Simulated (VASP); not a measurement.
A 63-atom supercell of AlAs (zinc blende) holds As vacancy in charge state +1. It is relaxed twice with PBE, with the total moment held at 0 (no spin polarisation) and at 2 μB. The energies compared are single points at these PBE geometries, computed with HSE06 screened hybrid, VASP's PBE PAW potentials (set 64) (plane waves; VASP 6.6.1). Settings: PREC = Normal, LREAL = Auto, ISYM = 0, NELECT = 250.0, EDIFF = 1E-5, 400 eV cut-off, 1×1×1 Γ-centred mesh, Gaussian smearing of 0.050 eV, potentials Al As.

The cell is charged, with a uniform compensating background. The supercell is sampled at Γ alone, which is coarse: total energies, pressure and levels can be off, energies of defects by several tenths of an eV.

### Question
Which spin state lies lower, and by how much?

### Answer
The state with 0 μB lies lower, by 2.10 eV.

The cell is a supercell with a defect, built from AlAs (zinc blende). The cell's shape comes from a PBE relaxation.
